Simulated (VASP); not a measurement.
Given:

```
CELL_PARAMETERS angstrom
      0.00000     2.20923     2.20923
      2.20923     0.00000     2.20923
      2.20923     2.20923     0.00000
ATOMIC_POSITIONS crystal
  Nb 0.00000 0.00000 0.00000
  N  0.53395 0.53395 0.46605
```

Computed with PBE GGA, VASP's PBE PAW potentials (set 64) (plane waves; VASP). Run with 600 eV cut-off, 14×14×14 Γ-centred mesh, first-order Methfessel-Paxton smearing of 0.10 eV, potentials Nb_sv N.

Question: Estimate the energy per atom (σ→0), pressure, largest force, band gap (on the k-mesh) with the smallest direct gap where there is one.

Answer: 
- band gap (on the k-mesh): none (metal, semimetal or under 0.01 eV)
- energy per atom (σ→0): -10.228 eV/atom
- pressure: 3.19 GPa
- largest force: 1.139 eV/Å

Total energies compare only between runs with the same potentials, cut-off and functional.

The compound is NbN in the rock salt structure, the cubic δ form, which competes with hexagonal ones. This cell was strained or had an atom moved on purpose.
